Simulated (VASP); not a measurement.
All values below come from HSE06 screened hybrid, VASP's PBE PAW potentials (set 64) (plane waves; VASP 6.6.1).

A VASP calculation is set up with these files.

File KPOINTS:
```
Automatic mesh
0
Gamma
1 1 1
0 0 0
```

POSCAR:
```
Al35N35
1
    4.6932676572    -8.1289780179     0.0000000000
    4.6932676572     8.1289780179     0.0000000000
    0.0000000000     0.0000000000    10.0192026156
Al N
35 35
Direct
  0.2225500415   0.1115479938   0.2507052273
  0.1094962562   0.2219703842   0.0017809279
  0.2228370343   0.1128248315   0.7482762117
  0.1146030613   0.2308361934   0.4970229657
  0.2250425575   0.4460145815   0.2515243992
  0.1094920507   0.5544754445   0.0017127773
  0.2247431798   0.4458305735   0.7526993793
  0.1146461120   0.5506886754   0.4969885007
  0.2225704387   0.7779818022   0.2505947141
  0.1103909751   0.8886505384   0.9995516707
  0.2228235718   0.7769365502   0.7482507431
  0.1106000046   0.8887643951   0.5001925773
  0.5526433506   0.1097844498   0.2531163779
  0.4444319090   0.2220355522   0.0003133745
  0.5541225282   0.1105250914   0.7485540803
  0.4471840042   0.2280681532   0.4989488298
  0.5543152903   0.4450220595   0.2532796989
  0.4448562282   0.5559090928   0.9878746231
  0.5543127271   0.4457445853   0.7488433969
  0.5543841639   0.7762612026   0.2533720792
  0.4445243576   0.8894457312   0.0003634807
  0.5543879358   0.7756011161   0.7488842287
  0.4472076086   0.8859803404   0.4989944437
  0.8864151505   0.1094313761   0.2525637944
  0.7765546514   0.2217919132   0.9999464748
  0.8889285565   0.1113764133   0.7480713285
  0.7748549911   0.2208927672   0.4987589119
  0.8864339944   0.4439865158   0.2525341776
  0.7778686815   0.5551022896   0.0001791051
  0.8889389231   0.4445453370   0.7480330320
  0.7726761783   0.5538167367   0.4984971048
  0.8880133212   0.7774856387   0.2506223454
  0.7778787681   0.8897179115   0.0002749947
  0.8878590067   0.7773801077   0.7486672035
  0.7726348295   0.8857459052   0.4985276205
  0.2217989413   0.1129905267   0.4416145295
  0.1096647336   0.2215529864   0.1934518983
  0.2205594721   0.1112236514   0.9406552620
  0.1118034724   0.2245011330   0.6892806171
  0.1096674283   0.5550696871   0.1934035309
  0.2151762356   0.4410302559   0.9455571079
  0.1118056586   0.5542500374   0.6892664753
  0.2217950320   0.7757460707   0.4415983739
  0.1109281546   0.8889472674   0.1911766727
  0.2206346160   0.7763435939   0.9406528759
  0.1114923374   0.8892114939   0.6915415935
  0.5516277761   0.1092430964   0.4436730932
  0.4418909168   0.2198309269   0.1896292061
  0.5549862822   0.1110041865   0.9403344261
  0.4437906089   0.2217098146   0.6917656457
  0.5659220214   0.4338749206   0.4341161630
  0.4433663367   0.5551430811   0.1866254343
  0.5586832983   0.4413277059   0.9435345397
  0.4435110429   0.5552222591   0.7267705904
  0.5659297167   0.7989456577   0.4341816230
  0.4419748511   0.8890345143   0.1896835755
  0.5587450854   0.7843730557   0.9435627508
  0.4437997973   0.8890093805   0.6917712021
  0.8914553476   0.1144002390   0.4425194723
  0.7759315709   0.2214821496   0.1919009791
  0.8890729022   0.1119818270   0.9406387208
  0.7769822718   0.2219763351   0.6911327111
  0.8915301444   0.4440284194   0.4424922772
  0.7798480451   0.5572328019   0.1897579153
  0.8890574338   0.4440706231   0.9405561767
  0.7789616621   0.5559306158   0.6912033923
  0.8903129355   0.7786275353   0.4416606480
  0.7798803796   0.8895874128   0.1898309820
  0.8888776875   0.7779160067   0.9402217759
  0.7790113645   0.8899894815   0.6912309616
```

INCAR:
```
SYSTEM = Al35N35
PREC = Normal
ENCUT = 400
EDIFF = 1E-5
NELM = 50
ALGO = Normal
LREAL = Auto
LASPH = .TRUE.
ISMEAR = 0
SIGMA = 0.05
GGA = PE
LWAVE = .FALSE.
LCHARG = .FALSE.
NELMIN = 4
ISYM = 0
NELECT = 282.0
HFSCREEN = 0.2
AEXX = 0.25
LHFCALC = .TRUE.
PRECFOCK = Fast
ISIF = 0
```

POTCAR, in this order: Al N (PBE.64 set). Program: vasp_gam. Read from the step before: WAVECAR.

The resulting files:

File OUTCAR:
```
 ion  position               nearest neighbor table
   1  0.223  0.112  0.251-  48 1.89  37 1.90  44 1.91  36 1.91   4 3.08   2 3.09  16 3.09  12 3.09
                            14 3.09  10 3.10  13 3.11  17 3.12   5 3.13   9 3.13  32 3.14  24 3.15
   2  0.109  0.222  0.002-  41 1.87  61 1.89  38 1.90  37 1.92   1 3.09   7 3.09   5 3.10  24 3.10
                            26 3.11  33 3.12   3 3.12   6 3.12  25 3.12  10 3.13  14 3.14  18 3.14
   3  0.223  0.113  0.748-  50 1.88  39 1.90  46 1.90  38 1.93  12 3.08  16 3.09  14 3.10  10 3.11
                             7 3.12   4 3.12   2 3.12  19 3.12  15 3.12  26 3.13  34 3.15  11 3.15
   4  0.115  0.231  0.497-  59 1.89  36 1.91  39 1.93   8 3.00   5 3.02  24 3.07   1 3.08   7 3.10
                            26 3.11   3 3.12  16 3.13  27 3.14  12 3.19  35 3.22
   5  0.225  0.446  0.252-  52 1.89  40 1.92  37 1.92   8 3.02   4 3.02   2 3.10   6 3.10  17 3.10
                            20 3.10   9 3.13   1 3.13  28 3.17  24 3.17  18 3.19
   6  0.109  0.554  0.002-  41 1.87  65 1.89  45 1.90  40 1.92   9 3.09   7 3.09   5 3.10  28 3.10
                            30 3.11  29 3.12  11 3.12   2 3.12  25 3.12  10 3.13  18 3.14  21 3.14
   7  0.225  0.446  0.753-  54 1.80  39 1.91  42 1.91  41 1.93  18 2.96   6 3.09   2 3.09  19 3.09
                            22 3.10   4 3.10   8 3.10   3 3.12  11 3.12  26 3.15  30 3.15
   8  0.115  0.551  0.497-  63 1.89  43 1.91  42 1.93   4 3.00   5 3.02  28 3.07   9 3.08   7 3.10
                            30 3.11  11 3.12  23 3.13  27 3.14  12 3.19  31 3.22
   9  0.223  0.778  0.251-  56 1.89  40 1.90  44 1.90  43 1.91   8 3.08   6 3.09  23 3.09  12 3.09
                            21 3.09  10 3.10  13 3.11  20 3.12   5 3.13   1 3.13  32 3.14  28 3.15
  10  0.110  0.889  1.000-  69 1.90  45 1.90  38 1.90  44 1.92  34 3.10  32 3.10   9 3.10   1 3.10
                             3 3.11  11 3.11  29 3.13  33 3.13  14 3.13   6 3.13  21 3.13   2 3.13
  11  0.223  0.777  0.748-  58 1.88  42 1.90  46 1.90  45 1.93  12 3.08  23 3.09  21 3.10  10 3.11
                             7 3.12   6 3.12   8 3.12  22 3.12  15 3.12  30 3.13  34 3.15   3 3.15
  12  0.111  0.889  0.500-  67 1.88  43 1.91  36 1.91  46 1.92  34 3.08  11 3.08   3 3.08  32 3.09
                             1 3.09   9 3.09  31 3.16  35 3.16  16 3.17  23 3.17   4 3.19   8 3.19
  13  0.553  0.110  0.253-  56 1.90  48 1.90  47 1.91  60 1.92  27 3.05  16 3.06  23 3.06  21 3.10
                            14 3.10   9 3.11   1 3.11  25 3.12  24 3.13  28 3.14  20 3.14  17 3.14
  14  0.444  0.222  0.000-  53 1.87  48 1.90  49 1.90  38 1.92   1 3.09  15 3.10   3 3.10  13 3.10
                            19 3.11  17 3.12  25 3.12  21 3.12  29 3.13  10 3.13  18 3.13   2 3.14
  15  0.554  0.111  0.749-  58 1.89  50 1.89  62 1.90  49 1.92  27 3.08  23 3.10  16 3.10  21 3.10
                            14 3.10  25 3.10   3 3.12  11 3.12  26 3.14  30 3.14  22 3.15  19 3.15
  16  0.447  0.228  0.499-  51 1.80  47 1.90  36 1.92  50 1.93  17 3.03  31 3.06  13 3.06  19 3.07
                             1 3.09   3 3.09  15 3.10  27 3.11   4 3.13  12 3.17  23 3.21
  17  0.554  0.445  0.253-  51 1.82  52 1.92  48 1.94  64 1.94  16 3.03  31 3.03   5 3.10  20 3.11
                            14 3.12  29 3.12   1 3.12  28 3.12  32 3.13  13 3.14  18 3.21
  18  0.445  0.556  0.988-  53 1.91  57 1.91  41 1.91  52 1.99   7 2.96  19 2.99  22 2.99  29 3.13
                            33 3.13  14 3.13  21 3.13   6 3.14   2 3.14   5 3.19  17 3.21  20 3.21
  19  0.554  0.446  0.749-  54 1.80  50 1.91  66 1.92  53 1.95  18 2.99  16 3.07  31 3.07   7 3.09
                            22 3.10  29 3.11  14 3.11   3 3.12  34 3.12  15 3.15  30 3.15
  20  0.554  0.776  0.253-  55 1.82  52 1.92  56 1.94  68 1.94  23 3.03  35 3.03   5 3.10  17 3.11
...
```

**OSZICAR**
```
       N       E                     dE             d eps       ncg     rms          rms(c)
DAV:   1    -0.588079880448E+03   -0.58808E+03   -0.17579E+01   435   0.860E+00    0.494E+01
DAV:   2    -0.588196270654E+03   -0.11639E+00   -0.35563E-01   405   0.143E+00    0.339E+01
DAV:   3    -0.588176145384E+03    0.20125E-01   -0.13529E-02   411   0.326E-01    0.210E+01
DAV:   4    -0.588168445307E+03    0.77001E-02   -0.47118E-03   411   0.160E-01    0.124E+01
DAV:   5    -0.588165922560E+03    0.25227E-02   -0.92597E-04   402   0.710E-02    0.727E+00
DAV:   6    -0.588165057100E+03    0.86546E-03   -0.30089E-04   411   0.429E-02    0.421E+00
DAV:   7    -0.588164773218E+03    0.28388E-03   -0.91282E-05   396   0.269E-02    0.243E+00
DAV:   8    -0.588164681387E+03    0.91831E-04   -0.37820E-05   339   0.185E-02    0.140E+00
DAV:   9    -0.588164654993E+03    0.26394E-04   -0.17084E-05   249   0.129E-02    0.810E-01
DAV:  10    -0.588164648345E+03    0.66482E-05   -0.74289E-06   222   0.804E-03
   1 F= -.58816465E+03 E0= -.58816465E+03  d E =-.178791E-16
```

File OUTCAR:
```
------------------------ aborting loop because EDIFF is reached ----------------------------------------
  volume of cell :      764.49
      direct lattice vectors                 reciprocal lattice vectors
     4.693267657 -8.128978018  0.000000000     0.106535582 -0.061508347  0.000000000
     4.693267657  8.128978018  0.000000000     0.106535582  0.061508347  0.000000000
     0.000000000  0.000000000 10.019202616     0.000000000  0.000000000  0.099808342
  FREE ENERGIE OF THE ION-ELECTRON SYSTEM (eV)
  ---------------------------------------------------
  free  energy   TOTEN  =      -588.1646483449 eV

  energy  without entropy=     -588.1646483449  energy(sigma->0) =     -588.16464834

  exchange ACFDT corr.  =         0.00000000  see jH, gK, PRB 81, 115126
```
(Selected blocks of OUTCAR.)

**OUTCAR**
```
 val. band max:        6.1182691081   @ k =   0.0000   0.0000   0.0000

 cond. band min:      10.2309900347   @ k =   0.0000   0.0000   0.0000


 Fermi energy:         6.4140511287

 k-point     1 :       0.0000    0.0000    0.0000
  band No.  band energies     occupation
      1     -11.8579      2.00000
      2     -10.9703      2.00000
      3     -10.8740      2.00000
      4     -10.6987      2.00000
      5     -10.6869      2.00000
      6     -10.5982      2.00000
      7     -10.5370      2.00000
      8     -10.4744      2.00000
      9     -10.2791      2.00000
     10     -10.0497      2.00000
     11     -10.0126      2.00000
     12      -9.9899      2.00000
     13      -9.9845      2.00000
     14      -9.9815      2.00000
     15      -9.8944      2.00000
     16      -9.8859      2.00000
     17      -9.8434      2.00000
     18      -9.7016      2.00000
     19      -9.6926      2.00000
     20      -9.6736      2.00000
     21      -9.6173      2.00000
     22      -9.4154      2.00000
     23      -9.3410      2.00000
     24      -9.3368      2.00000
     25      -9.3139      2.00000
     26      -9.2515      2.00000
     27      -9.1979      2.00000
     28      -9.1636      2.00000
     29      -9.1375      2.00000
     30      -9.1176      2.00000
     31      -9.0991      2.00000
     32      -9.0595      2.00000
     33      -8.3393      2.00000
     34      -8.0577      2.00000
     35      -8.0533      2.00000
     36      -1.6265      2.00000
     37      -0.9804      2.00000
     38      -0.5880      2.00000
     39      -0.5582      2.00000
     40      -0.5091      2.00000
     41      -0.5013      2.00000
     42      -0.4975      2.00000
     43      -0.4902      2.00000
     44      -0.4845      2.00000
     45      -0.4515      2.00000
     46      -0.4304      2.00000
     47      -0.4228      2.00000
     48      -0.3857      2.00000
     49      -0.3810      2.00000
     50      -0.3313      2.00000
     51      -0.2971      2.00000
...
```

The cell is charged, with a uniform compensating background. The supercell is sampled at Γ alone, which is coarse: total energies, pressure and levels can be off, energies of defects by several tenths of an eV.

The cell is a supercell with a defect, built from AlN (wurtzite): vac_Al-vac_N, charge -2. The cell's shape comes from a PBE relaxation. The run is not spin-polarised, so no state with unpaired spins was tried.
